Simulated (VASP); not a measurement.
These are PBEsol GGA, VASP's PBE PAW potentials (set 64) (plane waves; VASP 6.6.1) values and carry that method's errors.

The input files of a VASP run:

**INCAR**
```
SYSTEM  =  CaSi2
PREC  =  Accurate; ENCUT  =  400; LREAL  =  .FALSE.
LASPH  =  .TRUE.
EDIFF  =  1E-7; NELM  =  100; ALGO  =  Normal
ISMEAR  =  -5
GGA  =  PS
ISIF  =  2
LWAVE  =  .FALSE.; LCHARG  =  .TRUE.; LORBIT  =  11
NEDOS  =  601
LEFG  =  .TRUE.
```

File KPOINTS:
```
Automatic
0
Gamma
11 11 11
0 0 0
```

### POSCAR
```
CaSi2
1
    1.9066255994     1.1007905853     5.2254386514
   -1.9066255994     1.1007905853     5.2254386514
    0.0000000000    -2.2015811706     5.2254386514
Ca Si
1 2
Direct
  1.0000000000   1.0000000000   1.0000000000
  0.8025651829   0.8025651829   0.8025651829
  0.1974348171   0.1974348171   0.1974348171
```

POTCAR, in this order: Ca_sv Si (PBE.64 set). Program: vasp_std.

Q: Estimate the energy per atom (σ→0), band gap (on the k-mesh).

A: 
- energy per atom (σ→0) = -4.958 eV/atom
- band gap (on the k-mesh) = none (metal, semimetal or under 0.01 eV)

OSZICAR:
```
...
DAV:   8    -0.148741708961E+02   -0.19813E-04   -0.20824E-02  5040   0.778E-01    0.147E-01
DAV:   9    -0.148742244028E+02   -0.53507E-04   -0.11697E-03  4973   0.227E-01    0.710E-02
DAV:  10    -0.148742623376E+02   -0.37935E-04   -0.22839E-04  5354   0.851E-02    0.150E-02
DAV:  11    -0.148742689729E+02   -0.66353E-05   -0.23075E-05  5274   0.400E-02    0.138E-02
DAV:  12    -0.148742666491E+02    0.23239E-05   -0.91389E-07  5172   0.662E-03    0.938E-03
DAV:  13    -0.148742654871E+02    0.11620E-05   -0.30958E-07  5066   0.441E-03    0.162E-03
DAV:  14    -0.148742655664E+02   -0.79324E-07   -0.14015E-08  2828   0.103E-03
   1 F= -.14874266E+02 E0= -.14874266E+02  d E =0.000000E+00
```

The structure comes from a computed database's CaSi2 entry (R-3m); how it stands against other phases isn't given here. It was relaxed first.
